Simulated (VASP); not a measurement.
# Na3SBr (Pm-3m) in VASP: a series of runs

The runs below take Na3SBr through single point, with PBEsol.

Program: VASP 6.6.1. These are calculated values, not measurements. Logs are shortened: lines on timing, memory, paths and dates and some standing lists are left out, and cuts for length are marked.

### 1 The cell of the first run

The structure is cubic, space group Pm-3m (No. 221). Conventional cell: a = 5.197 Å, b = 5.197 Å, c = 5.197 Å, α = 90.00°, β = 90.00°, γ = 90.00°. Br (site symmetry m-3m) has 12 Na at 3.67 Å and 8 S at 4.50 Å within 4.8 Å. S (site symmetry m-3m) has 6 Na at 2.60 Å within 3.4 Å. Na (site symmetry 4/mmm) has 2 S at 2.60 Å within 3.4 Å.

### 2 Single point, PBEsol

The input, INCAR:

```
SYSTEM = Na3SBr
PREC = Accurate
ENCUT = 500
EDIFF = 1E-6
ISMEAR = 0
SIGMA = 0.02
LREAL = .FALSE.
LASPH = .TRUE.
NELM = 120
ALGO = Normal
ISIF = 2
LWAVE = .FALSE.
LCHARG = .TRUE.
GGA = PS
LELF = .TRUE.
LVHAR = .TRUE.
NBANDS = 25
GGA_COMPAT = .FALSE.
```

The input, KPOINTS:

```
Automatic mesh
0
G
  3 3 3
  0 0 0
```

The input, POSCAR:

```
Na3SBr
1.0
    5.1968467889      0.0000000000      0.0000000000
    0.0000000000      5.1968467889      0.0000000000
    0.0000000000      0.0000000000      5.1968467889
Br S Na
1 1 3
Direct
    0.0000000000      0.0000000000      0.0000000000
    0.5000000000      0.5000000000      0.5000000000
    0.5000000000      0.5000000000      0.0000000000
    0.0000000000      0.5000000000      0.5000000000
    0.5000000000      0.0000000000      0.5000000000
```

Potentials or basis: VASP PAW PBE potentials, release 64 (Br, S, Na_pv).

The run is started by

```bash
> cat potpaw_PBE.64/Br/POTCAR potpaw_PBE.64/S/POTCAR potpaw_PBE.64/Na_pv/POTCAR > POTCAR
> mpirun -np 1 vasp_std > vasp.out
```

OUTCAR:

```text
SYSTEM = Na3SBr
   PREC = Accurate
   ENCUT = 500
   EDIFF = 1E-6
   ISMEAR = 0
   LREAL = .FALSE.
   LASPH = .TRUE.
   NELM = 120
   ISIF = 2
   GGA = PS

 ion  position               nearest neighbor table
   1  0.000  0.000  0.000-
   2  0.500  0.500  0.500-   3 2.60   4 2.60   5 2.60   3 2.60   5 2.60   4 2.60
   3  0.500  0.500  0.000-   2 2.60   2 2.60
   4  0.000  0.500  0.500-   2 2.60   2 2.60
   5  0.500  0.000  0.500-   2 2.60   2 2.60

  LATTYP: Found a simple cubic cell.
 ALAT       =     5.1968467889

  Lattice vectors:

 A1 = (   5.1968467889,   0.0000000000,   0.0000000000)
 A2 = (   0.0000000000,   5.1968467889,   0.0000000000)
 A3 = (   0.0000000000,   0.0000000000,   5.1968467889)

Analysis of symmetry for initial positions (statically):
=====================================================================
 Subroutine PRICEL returns:
 Original cell was already a primitive cell.

 Routine SETGRP: Setting up the symmetry group for a
 simple cubic supercell.

 Subroutine GETGRP returns: Found 48 space group operations
 (whereof 48 operations were pure point group operations)
 out of a pool of 48 trial point group operations.

The static configuration has the point symmetry O_h .

Analysis of symmetry for dynamics (positions and initial velocities):
=====================================================================
 Subroutine PRICEL returns:
 Original cell was already a primitive cell.

 Routine SETGRP: Setting up the symmetry group for a
 simple cubic supercell.

 Subroutine GETGRP returns: Found 48 space group operations
 (whereof 48 operations were pure point group operations)
 out of a pool of 48 trial point group operations.

The dynamic configuration has the point symmetry O_h .

 Subroutine INISYM returns: Found 48 space group operations
 (whereof 48 operations are pure point group operations),
 and found     1 'primitive' translations

----------------------------------------------------------------------------------------

                                     Primitive cell

  volume of cell :     140.3524

  direct lattice vectors                    reciprocal lattice vectors
     5.196846789  0.000000000  0.000000000     0.192424376  0.000000000  0.000000000
     0.000000000  5.196846789  0.000000000     0.000000000  0.192424376  0.000000000
     0.000000000  0.000000000  5.196846789     0.000000000  0.000000000  0.192424376

  length of vectors
     5.196846789  5.196846789  5.196846789     0.192424376  0.192424376  0.192424376

  position of ions in fractional coordinates (direct lattice)
     0.000000000  0.000000000  0.000000000
     0.500000000  0.500000000  0.500000000
     0.500000000  0.500000000  0.000000000
     0.000000000  0.500000000  0.500000000
     0.500000000  0.000000000  0.500000000

  ion indices of the primitive-cell ions
   primitive index   ion index
                 1           1
                 2           2
                 3           3
                 4           4
                 5           5

----------------------------------------------------------------------------------------

 KPOINTS: Automatic mesh

Automatic generation of k-mesh.
 Grid dimensions read from file:
 generate k-points for:    3    3    3

 Generating k-lattice:

  Cartesian coordinates                     Fractional coordinates (reciprocal lattice)
     0.064141459  0.000000000  0.000000000     0.333333333  0.000000000  0.000000000
     0.000000000  0.064141459  0.000000000     0.000000000  0.333333333  0.000000000
     0.000000000  0.000000000  0.064141459     0.000000000  0.000000000  0.333333333

  Length of vectors
     0.064141459  0.064141459  0.064141459

  Shift w.r.t. Gamma in fractional coordinates (k-lattice)
     0.000000000  0.000000000  0.000000000

 Subroutine IBZKPT returns following result:
 ===========================================

 Found      4 irreducible k-points:

 Following reciprocal coordinates:
            Coordinates               Weight
  0.000000  0.000000  0.000000      1.000000
  0.333333  0.000000  0.000000      6.000000
  0.333333  0.333333  0.000000     12.000000
  0.333333  0.333333  0.333333      8.000000
   k-points           NKPTS =      4   k-points in BZ     NKDIM =      4   number of bands    NBANDS=     25
   number of dos      NEDOS =    301   number of ions     NIONS =      5
   total plane-waves  NPLWV =  64000
   dimension x,y,z NGX =    40 NGY =   40 NGZ =   40
   dimension x,y,z NGXF=    80 NGYF=   80 NGZF=   80
   ions per type =               1   1   3
   NGX,Y,Z   is equivalent  to a cutoff of  12.80, 12.80, 12.80 a.u.
   NGXF,Y,Z  is equivalent  to a cutoff of  25.59, 25.59, 25.59 a.u.
 SYSTEM =  Na3SBr
   PREC   = accura    normal or accurate (medium, high low for compatibility)
   ISTART =      0    job   : 0-new  1-cont  2-samecut
   ICHARG =      2    charge: 1-file 2-atom 10-const
   ISPIN  =      1    spin polarized calculation?
   LNONCOLLINEAR =      F non collinear calculations
   LSORBIT =      F    spin-orbit coupling
   LASPH  =      T    aspherical Exc in radial PAW
   ENCUT  =  500.0 eV  36.75 Ry    6.06 a.u.   9.48  9.48  9.48*2*pi/ulx,y,z
   NELM   =    120;   NELMIN=  2; NELMDL= -5     # of ELM steps
   EDIFF  = 0.1E-05   stopping-criterion for ELM
   LREAL  =      F    real-space projection
   EDIFFG = 0.1E-04   stopping-criterion for IOM
   NSW    =      0    number of steps for IOM
   IBRION =     -1    ionic relax: 0-MD 1-quasi-New 2-CG
   NFREE  =      0    steps in history (QN), initial steepest desc. (CG)
   ISIF   =      2    stress and relaxation
   ISYM   =      2    0-nonsym 1-usesym 2-fastsym
   POTIM  = 0.5000    time-step for ionic-motion
   TEBEG  =    0.0;   TEEND  =   0.0 temperature during run
   PSTRESS=    0.0 pullay stress
   NELECT =      34.0000    total number of electrons
   NUPDOWN=      -1.0000    fix difference up-down
   EMIN   =  10.00;   EMAX   =-10.00  energy-range for DOS
   EFERMI =   0.00;   METHOD = LEGACY
   ISMEAR =     0;   SIGMA  =   0.02  broadening in eV -4-tet -1-fermi 0-gaus
   EFERMI_NEDOS =   21; number of points for ismear=-14 and -15
   IALGO  =     38    algorithm
   IMIX   =      4    mixing-type and parameters
     AMIX     =   0.40;   BMIX     =  1.00
     AMIX_MAG =   1.60;   BMIX_MAG =  1.00
  volume/ion in A,a.u.               =      28.07       189.43
  Fermi-wavevector in a.u.,A,eV,Ry     =   1.020535  1.928531 14.170354  1.041492
  Thomas-Fermi vector in A             =   2.154110
   LORBIT       =      0    0 simple, 1 ext, 2 COOP (PROOUT), +10 PAW based schemes
   GGA     = PS    functional components
   LHFCALC =     F    Hartree Fock is set to
   AEXX    =    0.0000 exact exchange contribution
   IVDW    =     0    specifies the selected vdW correction
   LEPSILON=     F    determine dielectric tensor
   LRPA    =     F    only Hartree local field effects (RPA)
 non-spin polarized calculation
 Gauss-broadening in eV      SIGMA  =   0.02
  energy-cutoff  :      500.00
  volume of cell :      140.35
 maximum number of plane-waves:      3575
 NGX is ok and might be reduce to    40
   NGX = 19   NGY = 19   NGZ = 19

 number of electron      34.0000065 magnetization

 Free energy of the ion-electron system (eV)
  ---------------------------------------------------
  ext. energy  EPLUGINS =         0.00000000
  ---------------------------------------------------
  free energy    TOTEN  =       -16.15387650 eV

  energy without entropy =      -16.15387650  energy(sigma->0) =      -16.15387650

 E-fermi :  -0.5254     XC(G=0):  -7.4420

 val. band max:       -0.6631710922   @ k =   0.0000   0.0000   0.0000
 cond. band min:       1.8174954975   @ k =   0.0000   0.0000   0.0000
 fundamental gap:      2.4806665896
 Fermi energy:        -0.5253982310

 k-point     1 :       0.0000    0.0000    0.0000
  band No.  band energies     occupation
      1     -22.7214      2.00000
      2     -22.7214      2.00000
      3     -22.7214      2.00000
      4     -22.7135      2.00000
      5     -22.7135      2.00000
      6     -22.7135      2.00000
[... 17 lines left out ...]
     24       8.5672      0.00000
     25       8.5672      0.00000

 k-point     2 :       0.3333    0.0000    0.0000
  band No.  band energies     occupation
      1     -22.7197      2.00000
      2     -22.7190      2.00000
      3     -22.7190      2.00000
      4     -22.7148      2.00000
      5     -22.7148      2.00000
      6     -22.7138      2.00000
[... 17 lines left out ...]
     24       7.6382      0.00000
     25       7.6382      0.00000

 k-point     3 :       0.3333    0.3333    0.0000
  band No.  band energies     occupation
      1     -22.7260      2.00000
      2     -22.7173      2.00000
      3     -22.7168      2.00000
      4     -22.7165      2.00000
      5     -22.7153      2.00000
      6     -22.7068      2.00000
[... 17 lines left out ...]
     24       7.2902      0.00000
     25       9.0329      0.00000

 k-point     4 :       0.3333    0.3333    0.3333
  band No.  band energies     occupation
      1     -22.7265      2.00000
      2     -22.7253      2.00000
      3     -22.7253      2.00000
      4     -22.7073      2.00000
      5     -22.7073      2.00000
      6     -22.7063      2.00000
[... 17 lines left out ...]
     24       9.2765      0.00000
     25       9.3754      0.00000

------------------------ aborting loop because EDIFF is reached ----------------------------------------

  FORCE on cell =-STRESS in cart. coord.  units (eV):
  Direction    XX          YY          ZZ          XY          YZ          ZX
  --------------------------------------------------------------------------------------
  -------------------------------------------------------------------------------------
  Total        0.0548402      0.0548402      0.0548402      0.0000000      0.0000000     -0.0000000
  in kB        0.6260222      0.6260222      0.6260222      0.0000000      0.0000000     -0.0000000
  external PRESSURE =       0.6260222 kB  Pullay stress =       0.0000000 kB

 VOLUME and BASIS-vectors are now :
 -----------------------------------------------------------------------------
  energy-cutoff  :      500.00
  volume of cell :      140.35
      direct lattice vectors                 reciprocal lattice vectors
     5.196846789  0.000000000  0.000000000     0.192424376  0.000000000  0.000000000
     0.000000000  5.196846789  0.000000000     0.000000000  0.192424376  0.000000000
     0.000000000  0.000000000  5.196846789     0.000000000  0.000000000  0.192424376

 POSITION                                       TOTAL-FORCE (eV/Angst)
 -----------------------------------------------------------------------------------
      0.00000      0.00000      0.00000         0.000000      0.000000      0.000000
      2.59842      2.59842      2.59842         0.000000      0.000000      0.000000
      2.59842      2.59842      0.00000         0.000000      0.000000      0.000000
      0.00000      2.59842      2.59842         0.000000      0.000000      0.000000
      2.59842      0.00000      2.59842         0.000000      0.000000      0.000000
 -----------------------------------------------------------------------------------
    total drift:                               -0.000000      0.000000     -0.000000

  FREE ENERGIE OF THE ION-ELECTRON SYSTEM (eV)
  ---------------------------------------------------
  free  energy   TOTEN  =       -16.1538765032 eV

  energy  without entropy=      -16.1538765032  energy(sigma->0) =      -16.15387650
```

Wall time 17 s (1 thread of AMD EPYC 9R45 (Zen 5), shared host); peak memory 0.19 GiB.

What came out:

```
Free energy            : -16.1539 eV
Pressure               : 0.1 GPa
Band gap on the k mesh : 2.48 eV, direct
```

Caveat: the PAW data sets were made with another functional, which shifts forces and pressure a little.

### 3 Single point, PBEsol

This run uses another cell than the first one, of 28.49 Å³/atom, 1.015 times its volume.

The input, INCAR:

```
SYSTEM = Na3SBr
PREC = Accurate
ENCUT = 500
EDIFF = 1E-6
ISMEAR = 0
SIGMA = 0.02
LREAL = .False.
LASPH = .True.
NELM = 120
ALGO = Normal
ISIF = 2
LWAVE = .False.
LCHARG = .True.
GGA = PS
LELF = .True.
LVHAR = .True.
NBANDS = 25
GGA_COMPAT = .False.
```

The input, KPOINTS:

```
regular mesh
0
Gamma
  3 3 3
  0 0 0
```

Edit POSCAR of step 2 so:

```diff
@@ -2,5 +2,5 @@
 1.0
-    5.1968467889      0.0000000000      0.0000000000
-    0.0000000000      5.1968467889      0.0000000000
-    0.0000000000      0.0000000000      5.1968467889
+    5.2227021737      0.0000000000      0.0000000000
+    0.0000000000      5.2227021737      0.0000000000
+    0.0000000000      0.0000000000      5.2227021737
 Br S Na
```

Potentials or basis: VASP PAW PBE potentials, release 64 (Br, S, Na_pv).

The run is started by

```bash
> cat potpaw_PBE.64/Br/POTCAR potpaw_PBE.64/S/POTCAR potpaw_PBE.64/Na_pv/POTCAR > POTCAR
> mpirun -np 1 vasp_std > vasp.out
```

It took 17 s on 1 thread of AMD EPYC 9R45 (Zen 5), shared host; peak memory 0.2 GiB.

It converged, with:

```yaml
Free_energy: -16.1532 eV
Pressure: -0.2 GPa
Band_gap_on_the_k_mesh: 2.46 eV, direct
```

Levels at points of the mesh, in eV from the valence-band top:
```
           k point  band 13  band 14  band 15  band 16  band 17  band 18  band 19  band 20  band 21  band 22
(0.00, 0.00, 0.00)    -1.26    -1.26     0.00     0.00     0.00     2.46     5.14     5.14     8.03     8.03
```

Caveat: the PAW data sets were made with another functional, which shifts forces and pressure a little. Expect the measured gap to be larger: semilocal functionals such as PBEsol lack the derivative discontinuity.
